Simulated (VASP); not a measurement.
Method: PBE GGA, VASP's PBE PAW potentials (set 64) (plane waves; VASP).

A VASP calculation is set up with these files.

**POSCAR**
```
Si in layer 6 of a Ge(100) film
8.145870
  1.0000000000   0.0000000000   0.0000000000
  0.0000000000   1.0000000000   0.0000000000
  0.0000000000   0.0000000000   3.8451387022
Ge Si H
43 1 16
direct
  0.9993256814   0.9996429666   0.2713227198
  0.2490214640   0.9998759981   0.3162660919
  0.2500160673   0.2496715175   0.3621554757
  0.0012031305   0.2488941005   0.4083376174
  0.0054712942   0.9999996180   0.4548247178
  0.2501830893   0.2475520359   0.5447133745
  0.0016930039   0.2495944466   0.5915441515
  0.0002399004   0.9999842374   0.6377930718
  0.2498672084   0.9996319906   0.6836124401
  0.2499356391   0.2494163930   0.7287140612
  0.9993628591   0.4998029824   0.2722199430
  0.2500634259   0.4999340023   0.3165685012
  0.2500453761   0.7501003470   0.3622256636
  0.0012235151   0.7510340114   0.4083446124
  0.9998986012   0.4999233994   0.4537716493
  0.2499925403   0.5016277448   0.4995108000
  0.2503035488   0.7554032848   0.5447896669
  0.0015807996   0.7507030254   0.5915251914
  0.0015203095   0.5000600481   0.6374757916
  0.2503400133   0.4998205732   0.6837414787
  0.2499285227   0.7498590785   0.7287719460
  0.4989073681   0.9998523395   0.2713499788
  0.7491278706   0.9999564761   0.3162167579
  0.7499467630   0.2482693828   0.3628220216
  0.4990441033   0.2487301183   0.4083670715
  0.4969719327   0.0001288449   0.4550206502
  0.7519263276   0.0002732600   0.4999593688
  0.7508134844   0.2503648796   0.5459252139
  0.4992172456   0.2495258438   0.5913946246
  0.4997487863   0.0002205096   0.6377568707
  0.7499613895   0.9999580163   0.6834853154
  0.7498760024   0.2505742225   0.7283598889
  0.5007374695   0.4998735844   0.2721939546
  0.7499715891   0.5000361067   0.3174607897
  0.7499926412   0.7517204326   0.3628206571
  0.4991296326   0.7513703923   0.4083855302
  0.5000687299   0.5000669207   0.4537657636
  0.7501111077   0.5006430244   0.4999201226
  0.7505893712   0.7505850986   0.5459324455
  0.4992244019   0.7509675454   0.5914513370
  0.4988786825   0.5000759938   0.6373456745
  0.7501406881   0.4998364113   0.6830523238
  0.7499329848   0.7490418452   0.7283499095
  0.2508594340   0.0013294027   0.4999057083
  0.9999486782   0.1499924917   0.2409332790
  0.9998695071   0.8492522254   0.2409478793
  0.4003238247   0.2499070521   0.7590579641
  0.0993707273   0.2499684285   0.7590023322
  0.9981082850   0.6500007370   0.2417620771
  0.9980912592   0.3494523487   0.2418521455
  0.4004000606   0.7497324144   0.7591023488
  0.0993291923   0.7497237909   0.7590673572
  0.4993240776   0.1500869622   0.2409506453
  0.4994152077   0.8492684941   0.2409842891
  0.9003714212   0.2513908983   0.7586529642
  0.5992359406   0.2515236392   0.7585969982
  0.5019143932   0.6500607169   0.2417458561
  0.5019142076   0.3495128994   0.2418446906
  0.9003510011   0.7484186055   0.7586934000
  0.5993212207   0.7482308426   0.7586118290
```

**INCAR**
```
SYSTEM  =  Si in layer 6 of a Ge(100) film
PREC  =  Normal; ENCUT  =  450; LREAL  =  Auto
LASPH  =  T; SYMPREC  =  1E-4
EDIFF  =  1E-6; NELM  =  100; NELMIN  =  4
ALGO  =  Normal; LMAXMIX  =  4
ISMEAR  =  0; SIGMA  =  0.05
GGA  =  PE
LWAVE  =  F; LCHARG  =  F; LORBIT  =  11
LVHAR  =  T
DIPOL  =  0.5 0.5 0.5
LDIPOL  =  T; IDIPOL  =  3
```

KPOINTS:
```
kpoints
0
gamma
3 3 1
```

POTCAR, in this order: Ge Si H (PBE.64 set). Program: vasp_std. Read from the step before: WAVECAR.

Output of the run:

**OUTCAR**
```
 ion  position               nearest neighbor table
   1  0.999  1.000  0.271-  46 1.55  45 1.55   2 2.47  23 2.48
   2  0.249  1.000  0.316-   1 2.47  22 2.47   3 2.49  13 2.49
   3  0.250  0.250  0.362-  12 2.49   4 2.49   2 2.49  25 2.49
   4  0.001  0.249  0.408-   3 2.49  15 2.49  24 2.49   5 2.50
   5  0.005  1.000  0.455-  44 2.45   4 2.50  14 2.50  27 2.50
   6  0.250  0.248  0.545-  44 2.45   7 2.50  29 2.50  16 2.51
   7  0.002  0.250  0.592-  28 2.49  19 2.50   8 2.50   6 2.50
   8  0.000  1.000  0.638-   9 2.49  31 2.49  18 2.49   7 2.50
   9  0.250  1.000  0.684-  10 2.48  21 2.48   8 2.49  30 2.49
  10  0.250  0.249  0.729-  47 1.55  48 1.55   9 2.48  20 2.48
  11  0.999  0.500  0.272-  50 1.55  49 1.55  12 2.47  34 2.48
  12  0.250  0.500  0.317-  11 2.47  33 2.47   3 2.49  13 2.49
  13  0.250  0.750  0.362-  14 2.49  12 2.49  36 2.49   2 2.49
  14  0.001  0.751  0.408-  13 2.49  15 2.49  35 2.49   5 2.50
  15  1.000  0.500  0.454-  16 2.49   4 2.49  14 2.49  38 2.50
  16  0.250  0.502  0.500-  37 2.49  15 2.49  17 2.51   6 2.51
  17  0.250  0.755  0.545-  44 2.45  40 2.50  18 2.50  16 2.51
  18  0.002  0.751  0.592-  39 2.49   8 2.49  19 2.50  17 2.50
  19  0.002  0.500  0.637-  20 2.49  42 2.50   7 2.50  18 2.50
  20  0.250  0.500  0.684-  21 2.48  10 2.48  19 2.49  41 2.49
  21  0.250  0.750  0.729-  51 1.55  52 1.55  20 2.48   9 2.48
  22  0.499  1.000  0.271-  53 1.55  54 1.55   2 2.47  23 2.48
  23  0.749  1.000  0.316-  22 2.48   1 2.48  35 2.49  24 2.49
  24  0.750  0.248  0.363-  25 2.49   4 2.49  23 2.49  34 2.49
  25  0.499  0.249  0.408-   3 2.49  24 2.49  37 2.49  26 2.50
  26  0.497  0.000  0.455-  44 2.45  25 2.50  36 2.50  27 2.51
  27  0.752  0.000  0.500-  39 2.49  28 2.49   5 2.50  26 2.51
  28  0.751  0.250  0.546-   7 2.49  27 2.49  29 2.50  38 2.50
  29  0.499  0.250  0.591-  28 2.50  30 2.50  41 2.50   6 2.50
  30  0.500  0.000  0.638-  31 2.49   9 2.49  40 2.50  29 2.50
  31  0.750  1.000  0.683-  32 2.48  43 2.48   8 2.49  30 2.49
  32  0.750  0.251  0.728-  56 1.55  55 1.55  42 2.48  31 2.48
  33  0.501  0.500  0.272-  58 1.55  57 1.55  12 2.47  34 2.48
  34  0.750  0.500  0.317-  33 2.48  11 2.48  35 2.49  24 2.49
  35  0.750  0.752  0.363-  36 2.49  23 2.49  14 2.49  34 2.49
  36  0.499  0.751  0.408-  13 2.49  37 2.49  35 2.49  26 2.50
  37  0.500  0.500  0.454-  16 2.49  36 2.49  25 2.49  38 2.50
  38  0.750  0.501  0.500-  39 2.49  15 2.50  28 2.50  37 2.50
  39  0.751  0.751  0.546-  27 2.49  18 2.49  38 2.49  40 2.50
  40  0.499  0.751  0.591-  39 2.50  30 2.50  41 2.50  17 2.50
  41  0.499  0.500  0.637-  20 2.49  29 2.50  42 2.50  40 2.50
  42  0.750  0.500  0.683-  43 2.48  32 2.48  19 2.50  41 2.50
  43  0.750  0.749  0.728-  60 1.55  59 1.55  42 2.48  31 2.48
  44  0.251  0.001  0.500-   5 2.45  17 2.45   6 2.45  26 2.45
  45  1.000  0.150  0.241-   1 1.55
  46  1.000  0.849  0.241-   1 1.55
  47  0.400  0.250  0.759-  10 1.55
  48  0.099  0.250  0.759-  10 1.55
  49  0.998  0.650  0.242-  11 1.55
  50  0.998  0.349  0.242-  11 1.55
  51  0.400  0.750  0.759-  21 1.55
  52  0.099  0.750  0.759-  21 1.55
  53  0.499  0.150  0.241-  22 1.55
  54  0.499  0.849  0.241-  22 1.55
  55  0.900  0.251  0.759-  32 1.55
  56  0.599  0.252  0.759-  32 1.55
  57  0.502  0.650  0.242-  33 1.55
  58  0.502  0.350  0.242-  33 1.55
  59  0.900  0.748  0.759-  43 1.55
  60  0.599  0.748  0.759-  43 1.55
  LATTYP: Found a simple tetragonal cell.
 ALAT       =     8.1458700000
 C/A-ratio  =     3.8451387022
 Subroutine PRICEL returns:
 Original cell was already a primitive cell.
 Subroutine GETGRP returns: Found  1 space group operations
The static configuration has the point symmetry C_1 .
The dynamic configuration has the point symmetry C_1 .
 Subroutine INISYM returns: Found  1 space group operations
 Subroutine IBZKPT returns following result:
 Found      5 irreducible k-points:

 Following reciprocal coordinates:
            Coordinates               Weight
...
```

OSZICAR:
```
       N       E                     dE             d eps       ncg     rms          rms(c)
DAV:   1    -0.247320490465E+03   -0.24732E+03   -0.16796E-07  1076   0.420E-03    0.557E-04
DAV:   2    -0.247320490358E+03    0.10713E-06   -0.96340E-08  1044   0.558E-03    0.346E-04
DAV:   3    -0.247320490336E+03    0.22301E-07   -0.47525E-08   868   0.183E-03    0.153E-04
DAV:   4    -0.247320490345E+03   -0.88457E-08   -0.86645E-08   740   0.587E-04
   1 F= -.24732049E+03 E0= -.24732049E+03  d E =-.190271E-11
```

File OUTCAR:
```
------------------------ aborting loop because EDIFF is reached ----------------------------------------
  FORCE on cell =-STRESS in cart. coord.  units (eV):
  Direction    XX          YY          ZZ          XY          YZ          ZX
  --------------------------------------------------------------------------------------
  Total        9.9153988     10.1094965     -1.1288217     -0.0074165      0.0735623     -0.0085961
  in kB        7.6435715      7.7931974     -0.8701848     -0.0057172      0.0567076     -0.0066265
  external PRESSURE =       4.8555280 kB  Pullay stress =       0.0000000 kB
  volume of cell :     2078.38
      direct lattice vectors                 reciprocal lattice vectors
     8.145870000  0.000000000  0.000000000     0.122761596  0.000000000  0.000000000
     0.000000000  8.145870000  0.000000000     0.000000000  0.122761596  0.000000000
     0.000000000  0.000000000 31.322000000     0.000000000  0.000000000  0.031926441
 POSITION                                       TOTAL-FORCE (eV/Angst)
 -----------------------------------------------------------------------------------
      8.14038      8.14296      8.49837        -0.004976      0.004778      0.003934
      2.02850      8.14486      9.90609        -0.008023     -0.006900     -0.004624
      2.03660      2.03379     11.34343         0.002706     -0.000406      0.017648
      0.00980      2.02746     12.78995         0.005479     -0.004777     -0.008035
      0.04457      8.14587     14.24602         0.011388      0.003707      0.006193
      2.03796      2.01653     17.06151        -0.009911      0.000591      0.001542
      0.01379      2.03316     18.52835        -0.003413     -0.007996     -0.001298
      0.00195      8.14574     19.97695        -0.028433      0.004624     -0.011786
      2.03539      8.14287     21.41211         0.006226     -0.005584      0.004248
      2.03594      2.03171     22.82478        -0.000697     -0.004235     -0.014447
      8.14068      4.07133      8.52647        -0.002152      0.018006     -0.018519
      2.03698      4.07240      9.91556         0.002694      0.000811      0.032933
      2.03684      6.11022     11.34563        -0.000431      0.002587      0.003247
      0.00997      6.11783     12.79017         0.002100     -0.007221     -0.001776
      8.14504      4.07231     14.21304         0.009404      0.045247      0.005686
      2.03641      4.08619     15.64568         0.001843     -0.009035     -0.007019
      2.03894      6.15342     17.06390        -0.001049     -0.002961     -0.002732
      0.01288      6.11513     18.52775        -0.006948     -0.008663      0.018083
      0.01238      4.07342     19.96702         0.003813     -0.002472     -0.013904
      2.03924      4.07147     21.41615         0.001554     -0.005061     -0.004618
      2.03589      6.10825     22.82659        -0.001965     -0.006973     -0.011264
      4.06403      8.14467      8.49922        -0.001743     -0.018867      0.003378
      6.10230      8.14552      9.90454        -0.007930      0.004883      0.004233
      6.10897      2.02237     11.36431         0.008566      0.004103     -0.007525
      4.06515      2.02612     12.79087        -0.012829     -0.002606      0.007109
      4.04827      0.00105     14.25216        -0.006008      0.008041      0.003146
      6.12509      0.00223     15.65973        -0.003012     -0.003754      0.001601
      6.11603      2.03944     17.09947         0.000052      0.001935     -0.014631
      4.06656      2.03261     18.52366         0.014553      0.005933     -0.010104
      4.07089      0.00180     19.97582         0.004318     -0.003544      0.000429
      6.10909      8.14553     21.40813         0.007874      0.001744     -0.003460
      6.10839      2.04115     22.81369        -0.002756     -0.002660      0.002451
      4.07894      4.07191      8.52566        -0.001022      0.011211     -0.009592
      6.10917      4.07323      9.94351         0.015662     -0.003340      0.014073
      6.10934      6.12342     11.36427         0.001313      0.014014     -0.002519
      4.06585      6.12057     12.79145        -0.004274      0.001290      0.001409
      4.07349      4.07348     14.21285         0.010135     -0.006045      0.005812
      6.11031      4.07817     15.65850        -0.000956     -0.008351     -0.009936
      6.11420      6.11417     17.09970         0.005695      0.006174     -0.005154
      4.06662      6.11728     18.52544         0.012215      0.000036      0.006561
      4.06380      4.07355     19.96294         0.009772     -0.000925     -0.006653
      6.11055      4.07160     21.39456        -0.002658     -0.004556     -0.002763
      6.10886      6.10160     22.81338        -0.000729      0.000267     -0.002046
      2.04347      0.01083     15.65805        -0.000085     -0.004347      0.000432
      8.14545      1.22182      7.54651        -0.003333      0.001480      0.004951
      8.14481      6.91790      7.54697        -0.003620     -0.001971      0.007461
      3.26099      2.03571     23.77521         0.001351     -0.006301     -0.002681
      0.80946      2.03621     23.77347        -0.003814     -0.002617     -0.005151
      8.13046      5.29482      7.57247         0.001045     -0.005775      0.015557
      8.13032      2.84659      7.57529         0.000616     -0.006386      0.010678
      3.26161      6.10722     23.77660        -0.002095      0.004150     -0.005402
      0.80912      6.10715     23.77551         0.000703      0.000560     -0.009118
      4.06743      1.22259      7.54706        -0.003291      0.007231      0.000200
      4.06817      6.91803      7.54811        -0.003366      0.011446      0.015619
      7.33431      2.04780     23.76253         0.002494      0.000305     -0.003083
      4.88130      2.04888     23.76078        -0.005718      0.000368     -0.003640
      4.08853      5.29531      7.57196        -0.000741     -0.002032      0.013299
      4.08853      2.84709      7.57506        -0.000030     -0.008688      0.007268
      7.33414      6.09652     23.76379        -0.000963     -0.000139     -0.008832
      4.88199      6.09499     23.76124        -0.004601     -0.000330     -0.006868
 -----------------------------------------------------------------------------------
    total drift:                                0.066680      0.028278      0.182996
  FREE ENERGIE OF THE ION-ELECTRON SYSTEM (eV)
  ---------------------------------------------------
  free  energy   TOTEN  =      -247.3204903446 eV

  energy  without entropy=     -247.3204903446  energy(sigma->0) =     -247.32049034

 total charge

# of ion       s       p       d       tot
------------------------------------------
    1        1.102   1.367   0.081   2.550
    2        1.120   1.241   0.054   2.414
    3        1.127   1.219   0.055   2.402
    4        1.130   1.215   0.055   2.399
    5        1.126   1.224   0.056   2.406
    6        1.127   1.221   0.055   2.402
    7        1.130   1.211   0.054   2.395
    8        1.127   1.216   0.055   2.398
    9        1.120   1.239   0.054   2.413
   10        1.102   1.366   0.081   2.549
   11        1.101   1.369   0.081   2.551
   12        1.120   1.244   0.054   2.418
   13        1.127   1.219   0.055   2.402
   14        1.130   1.215   0.055   2.399
   15        1.131   1.214   0.055   2.401
   16        1.132   1.207   0.054   2.393
   17        1.127   1.221   0.055   2.403
   18        1.130   1.211   0.054   2.395
   19        1.127   1.213   0.055   2.395
   20        1.120   1.239   0.053   2.412
   21        1.102   1.366   0.081   2.548
   22        1.102   1.367   0.081   2.550
   23        1.120   1.239   0.053   2.412
   24        1.127   1.215   0.055   2.397
...
```
(Selected blocks of OUTCAR.)

This is a single-point run: the electronic loop converged and the atoms were not moved. Forces of up to about 0.05 eV/Å remain, so the geometry is not tightly relaxed.

The cell is a thin slab with vacuum, built from Ge (diamond).
